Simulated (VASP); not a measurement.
OSZICAR of a VASP run on HfN:

File OSZICAR:
```
       N       E                     dE             d eps       ncg     rms          rms(c)
DAV:   1    -0.850721252053E+02   -0.85072E+02   -0.89874E-05  1344   0.583E-02    0.184E-02
DAV:   2    -0.850721066607E+02    0.18545E-04   -0.12916E-04  1288   0.749E-02    0.132E-02
DAV:   3    -0.850721043476E+02    0.23130E-05   -0.10379E-05  1044   0.240E-02    0.829E-03
DAV:   4    -0.850721044169E+02   -0.69254E-07   -0.11725E-06   832   0.628E-03
   1 F= -.85072104E+02 E0= -.85071311E+02  d E =-.238006E-02
```

Problem. Which electronic solver shows in the log?

Solution. It is blocked Davidson (ALGO = Normal, or the opening steps of other solvers). The INCAR had ALGO = Normal.

Problem. Can the final energy be trusted as converged?

Solution. Self-consistency was reached. It stopped with EDIFF = 1E-6, NELM = 100 (PBE GGA, plane waves, VASP's PBE PAW potentials (set 64)).

The cell is a thin slab with vacuum, built from HfN (rock salt): (100) face.
